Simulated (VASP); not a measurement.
# AlRh in VASP: work function with PBEsol

Aim: the work function of AlRh with PBEsol.

All numbers are computed with VASP 6.6.1; they aren't measurements. Logs are shortened: lines on timing, memory, paths and dates and some standing lists are left out, and cuts for length are marked.

**1. The structure**

The cell holds a slab with vacuum, 8 atoms: a = 2.972 Å, b = 4.203 Å, c = 28.304 Å, α = 90.00°, β = 90.00°, γ = 90.00°.

The cell was built by a generator and needn't be a form met in nature.

**2. Work function, PBEsol**

The input, INCAR:

```
SYSTEM = AlRh
PREC = Accurate
ENCUT = 520
EDIFF = 1E-6
ISMEAR = 1
SIGMA = 0.1
LREAL = .False.
LASPH = .True.
NELM = 80
ALGO = Fast
ISIF = 2
LWAVE = .False.
LCHARG = .True.
LDIPOL = .True.
IDIPOL = 3
DIPOL = 0.5 0.5 0.500
GGA = PS
LVHAR = .True.
LVACPOTAV = .True.
KPAR = 2
```

The input, KPOINTS:

```
Automatic mesh
0
Gamma
  13 9 1
  0 0 0
```

The input, POSCAR:

```
AlRh                                    
1.0
    2.9717100000      0.0000000000      0.0000000000
    0.0000000000      4.2026325400      0.0000000000
    0.0000000000      0.0000000000     28.3039406300
  Rh              Al            
     4     4
Direct
     0.0000000000000000    0.0000000000000000    0.3916152719360175
     0.0000000000000000    0.5000000000000000    0.4640676418241679
     0.0000000000000000    0.0000000000000000    0.5359323581758320
     0.0000000000000000    0.5000000000000000    0.6083847280639822
     0.5000000000000000    0.5000000000000000    0.3869141672693311
     0.5000000000000000    0.0000000000000000    0.4623178283574312
     0.5000000000000000    0.5000000000000000    0.5376821716425689
     0.5000000000000000    0.0000000000000000    0.6130858327306690
```

Potentials or basis: VASP PAW PBE potentials, release 64 (Rh_pv, Al).

On the command line:

```console
> cat potpaw_PBE.64/Rh_pv/POTCAR potpaw_PBE.64/Al/POTCAR > POTCAR
> mpirun -np 2 vasp_std > vasp.out
```

OUTCAR:

```text
SYSTEM = AlRh
   PREC = Accurate
   ENCUT = 520
   EDIFF = 1E-6
   ISMEAR = 1
   LREAL = .False.
   LASPH = .True.
   NELM = 80
   ISIF = 2
   GGA = PS

 ion  position               nearest neighbor table
   1  0.000  0.000  0.392-   6 2.49   6 2.49   5 2.58   5 2.58   5 2.58   5 2.58   2 2.94   2 2.94

   2  0.000  0.500  0.464-   7 2.56   7 2.56   6 2.57   6 2.57   6 2.57   6 2.57   5 2.64   5 2.64
                             3 2.92   3 2.92   1 2.94   1 2.94
   3  0.000  0.000  0.536-   6 2.56   6 2.56   7 2.57   7 2.57   7 2.57   7 2.57   8 2.64   8 2.64
                             2 2.92   2 2.92   4 2.94   4 2.94
   4  0.000  0.500  0.608-   7 2.49   7 2.49   8 2.58   8 2.58   8 2.58   8 2.58   3 2.94   3 2.94

   5  0.500  0.500  0.387-   1 2.58   1 2.58   1 2.58   1 2.58   2 2.64   2 2.64   6 3.00   6 3.00

   6  0.500  0.000  0.462-   1 2.49   1 2.49   3 2.56   3 2.56   2 2.57   2 2.57   2 2.57   2 2.57
                             7 2.99   7 2.99   5 3.00   5 3.00
   7  0.500  0.500  0.538-   4 2.49   4 2.49   2 2.56   2 2.56   3 2.57   3 2.57   3 2.57   3 2.57
                             6 2.99   6 2.99   8 3.00   8 3.00
   8  0.500  0.000  0.613-   4 2.58   4 2.58   4 2.58   4 2.58   3 2.64   3 2.64   7 3.00   7 3.00

  LATTYP: Found a simple orthorhombic cell.
 ALAT       =     2.9717100000
 B/A-ratio  =     1.4142135471
 C/A-ratio  =     9.5244625586

  Lattice vectors:

 A1 = (   2.9717100000,   0.0000000000,   0.0000000000)
 A2 = (   0.0000000000,   4.2026325400,   0.0000000000)
 A3 = (   0.0000000000,   0.0000000000,  28.3039406300)

Analysis of symmetry for initial positions (statically):
=====================================================================
 Subroutine PRICEL returns:
 Original cell was already a primitive cell.

 Routine SETGRP: Setting up the symmetry group for a
 simple orthorhombic supercell.

 Subroutine GETGRP returns: Found  8 space group operations
 (whereof  4 operations were pure point group operations)
 out of a pool of  8 trial point group operations.

The static configuration has the point symmetry C_2v.
 The point group associated with its full space group is D_2h.

Analysis of symmetry for dynamics (positions and initial velocities):
=====================================================================
 Subroutine PRICEL returns:
 Original cell was already a primitive cell.

 Routine SETGRP: Setting up the symmetry group for a
 simple orthorhombic supercell.

 Subroutine GETGRP returns: Found  8 space group operations
 (whereof  4 operations were pure point group operations)
 out of a pool of  8 trial point group operations.

The dynamic configuration has the point symmetry C_2v.
 The point group associated with its full space group is D_2h.

 Subroutine INISYM returns: Found  8 space group operations
 (whereof  4 operations are pure point group operations),
 and found     1 'primitive' translations

----------------------------------------------------------------------------------------

                                     Primitive cell

  volume of cell :     353.4881

  direct lattice vectors                    reciprocal lattice vectors
     2.971710000  0.000000000  0.000000000     0.336506590  0.000000000  0.000000000
     0.000000000  4.202632540  0.000000000     0.000000000  0.237946095  0.000000000
     0.000000000  0.000000000 28.303940630     0.000000000  0.000000000  0.035330769

  length of vectors
     2.971710000  4.202632540 28.303940630     0.336506590  0.237946095  0.035330769

  position of ions in fractional coordinates (direct lattice)
     0.000000000  0.000000000  0.391615272
     0.000000000  0.500000000  0.464067642
     0.000000000  0.000000000  0.535932358
     0.000000000  0.500000000  0.608384728
     0.500000000  0.500000000  0.386914167
     0.500000000  0.000000000  0.462317828
     0.500000000  0.500000000  0.537682172
     0.500000000  0.000000000  0.613085833

  ion indices of the primitive-cell ions
   primitive index   ion index
                 1           1
                 2           2
                 3           3
                 4           4
                 5           5
                 6           6
                 7           7
                 8           8

----------------------------------------------------------------------------------------

 KPOINTS: Automatic mesh

Automatic generation of k-mesh.
 Grid dimensions read from file:
 generate k-points for:   13    9    1

 Generating k-lattice:

  Cartesian coordinates                     Fractional coordinates (reciprocal lattice)
     0.025885122  0.000000000  0.000000000     0.076923077  0.000000000  0.000000000
     0.000000000  0.026438455  0.000000000     0.000000000  0.111111111  0.000000000
     0.000000000  0.000000000  0.035330769     0.000000000  0.000000000  1.000000000

  Length of vectors
     0.025885122  0.026438455  0.035330769

  Shift w.r.t. Gamma in fractional coordinates (k-lattice)
     0.000000000  0.000000000  0.000000000

 Subroutine IBZKPT returns following result:
 ===========================================

 Found     35 irreducible k-points:

 Following reciprocal coordinates:
            Coordinates               Weight
  0.000000  0.000000  0.000000      1.000000
  0.076923  0.000000  0.000000      2.000000
  0.153846  0.000000  0.000000      2.000000
  0.230769  0.000000  0.000000      2.000000
  0.307692  0.000000  0.000000      2.000000
  0.384615  0.000000  0.000000      2.000000
[... 16 lines left out ...]
  0.076923  0.333333  0.000000      4.000000
  0.153846  0.333333  0.000000      4.000000
 [... further k-points ...]
   k-points           NKPTS =     35   k-points in BZ     NKDIM =     35   number of bands    NBANDS=     43
   number of dos      NEDOS =    301   number of ions     NIONS =      8
   total plane-waves  NPLWV = 165888
   dimension x,y,z NGX =    24 NGY =   32 NGZ =  216
   dimension x,y,z NGXF=    48 NGYF=   64 NGZF=  432
   ions per type =               4   4
   NGX,Y,Z   is equivalent  to a cutoff of  13.43, 12.66, 12.69 a.u.
   NGXF,Y,Z  is equivalent  to a cutoff of  26.85, 25.32, 25.37 a.u.
 SYSTEM =  AlRh
   PREC   = accura    normal or accurate (medium, high low for compatibility)
   ISTART =      0    job   : 0-new  1-cont  2-samecut
   ICHARG =      2    charge: 1-file 2-atom 10-const
   ISPIN  =      1    spin polarized calculation?
   LNONCOLLINEAR =      F non collinear calculations
   LSORBIT =      F    spin-orbit coupling
   LASPH  =      T    aspherical Exc in radial PAW
   ENCUT  =  520.0 eV  38.22 Ry    6.18 a.u.   5.53  7.81 52.63*2*pi/ulx,y,z
   NELM   =     80;   NELMIN=  2; NELMDL= -5     # of ELM steps
   EDIFF  = 0.1E-05   stopping-criterion for ELM
   LREAL  =      F    real-space projection
   EDIFFG = 0.1E-04   stopping-criterion for IOM
   NSW    =      0    number of steps for IOM
   IBRION =     -1    ionic relax: 0-MD 1-quasi-New 2-CG
   NFREE  =      0    steps in history (QN), initial steepest desc. (CG)
   ISIF   =      2    stress and relaxation
   ISYM   =      2    0-nonsym 1-usesym 2-fastsym
   POTIM  = 0.5000    time-step for ionic-motion
   TEBEG  =    0.0;   TEEND  =   0.0 temperature during run
   PSTRESS=    0.0 pullay stress
   NELECT =      72.0000    total number of electrons
   NUPDOWN=      -1.0000    fix difference up-down
   EMIN   =  10.00;   EMAX   =-10.00  energy-range for DOS
   EFERMI =   0.00;   METHOD = LEGACY
   ISMEAR =     1;   SIGMA  =   0.10  broadening in eV -4-tet -1-fermi 0-gaus
   EFERMI_NEDOS =   21; number of points for ismear=-14 and -15
   IALGO  =     68    algorithm
   IMIX   =      4    mixing-type and parameters
     AMIX     =   0.40;   BMIX     =  1.00
     AMIX_MAG =   1.60;   BMIX_MAG =  1.00
  volume/ion in A,a.u.               =      44.19       298.18
  Fermi-wavevector in a.u.,A,eV,Ry     =   0.963224  1.820230 12.623499  0.927801
  Thomas-Fermi vector in A             =   2.092751
   LORBIT       =      0    0 simple, 1 ext, 2 COOP (PROOUT), +10 PAW based schemes
   GGA     = PS    functional components
   LHFCALC =     F    Hartree Fock is set to
   AEXX    =    0.0000 exact exchange contribution
   IVDW    =     0    specifies the selected vdW correction
   LEPSILON=     F    determine dielectric tensor
   LRPA    =     F    only Hartree local field effects (RPA)
 non-spin polarized calculation
 RMM-DIIS sequential band-by-band and
 Methfessel and Paxton  Order N= 1 SIGMA  =   0.10
  energy-cutoff  :      520.00
  volume of cell :      353.49
 maximum number of plane-waves:      9597
 NGX is ok and might be reduce to    24
   NGX = 11   NGY = 15   NGZ =105

 number of electron      71.9999986 magnetization

 dipolmoment           0.000000      0.000000     -0.000000 electrons x Angstroem

 Free energy of the ion-electron system (eV)
  ---------------------------------------------------
  ext. energy  EPLUGINS =         0.00000000
  ---------------------------------------------------
  free energy    TOTEN  =       -54.37117510 eV

  energy without entropy =      -54.36947949  energy(sigma->0) =      -54.37060989

 E-fermi :  -0.1425     XC(G=0):  -4.5201

 val. band max:       -0.1454118231   @ k =   0.0769   0.3333   0.0000
 cond. band min:      -0.1201692025   @ k =   0.0769   0.3333   0.0000
 fundamental gap:      0.0252426206
 Fermi energy:        -0.1424642497

 k-point     1 :       0.0000    0.0000    0.0000
  band No.  band energies     occupation
      1     -46.3653      2.00000
      2     -46.3441      2.00000
      3     -46.2835      2.00000
      4     -46.2685      2.00000
      5     -46.2329      2.00000
      6     -46.2173      2.00000
[... 35 lines left out ...]
     42       4.6141      0.00000
     43       4.9734      0.00000
[... 1017 lines left out ...]
      3     -46.2700      2.00000
      4     -46.2651      2.00000
      5     -46.2612      2.00000
      6     -46.2529      2.00000
[... 35 lines left out ...]
     42       4.4870      0.00000
     43       5.5549      0.00000

 [... further k-points ...]

------------------------ aborting loop because EDIFF is reached ----------------------------------------

  FORCE on cell =-STRESS in cart. coord.  units (eV):
  Direction    XX          YY          ZZ          XY          YZ          ZX
  --------------------------------------------------------------------------------------
  -------------------------------------------------------------------------------------
  Total       -5.5881368     -4.3489245     -0.0462049      0.0000000      0.0000000      0.0000000
  in kB      -25.3281145    -19.7114102     -0.2094227      0.0000000      0.0000000      0.0000000
  external PRESSURE =     -15.0829825 kB  Pullay stress =       0.0000000 kB

 VOLUME and BASIS-vectors are now :
 -----------------------------------------------------------------------------
  energy-cutoff  :      520.00
  volume of cell :      353.49
      direct lattice vectors                 reciprocal lattice vectors
     2.971710000  0.000000000  0.000000000     0.336506590  0.000000000  0.000000000
     0.000000000  4.202632540  0.000000000     0.000000000  0.237946095  0.000000000
     0.000000000  0.000000000 28.303940630     0.000000000  0.000000000  0.035330769

 POSITION                                       TOTAL-FORCE (eV/Angst)
 -----------------------------------------------------------------------------------
      0.00000      0.00000     11.08426         0.000000      0.000000      0.003259
      0.00000      2.10132     13.13494         0.000000      0.000000     -0.003014
      0.00000      0.00000     15.16900         0.000000      0.000000      0.003014
      0.00000      2.10132     17.21969         0.000000      0.000000     -0.003259
      1.48585      2.10132     10.95120         0.000000      0.000000      0.000756
      1.48585      0.00000     13.08542         0.000000      0.000000     -0.003778
      1.48585      2.10132     15.21852         0.000000      0.000000      0.003778
      1.48585      0.00000     17.35275         0.000000      0.000000     -0.000756
 -----------------------------------------------------------------------------------
    total drift:                                0.000000      0.000000      0.000000

  FREE ENERGIE OF THE ION-ELECTRON SYSTEM (eV)
  ---------------------------------------------------
  free  energy   TOTEN  =       -54.3711750961 eV

  energy  without entropy=      -54.3694794861  energy(sigma->0) =      -54.37060989

 vacuum level on the upper side and lower side of the slab         4.780         4.780
```

Wall time 3.5 min (2 MPI ranks of Intel Xeon 6975P-C (Granite Rapids), shared host); peak memory 0.66 GiB.

Results:

| Property | Result |
| --- | --- |
| Free energy | -54.3712 eV |
| Largest force | 0.004 eV/Å |
| Band gap on the k mesh | none (metal or under the smearing width) |
| Work function of the upper face | 4.92 eV |
| Work function of the lower face | 4.92 eV |

Forces in eV/Å, atoms in the order of the input:
```
Rh   0.000  0.000  0.003
Rh   0.000  0.000 -0.003
Rh   0.000  0.000  0.003
Rh   0.000  0.000 -0.003
Al   0.000  0.000  0.001
Al   0.000  0.000 -0.004
Al   0.000  0.000  0.004
Al   0.000  0.000 -0.001
```

Caveat: the PAW data sets were made with another functional, which shifts forces and pressure a little.
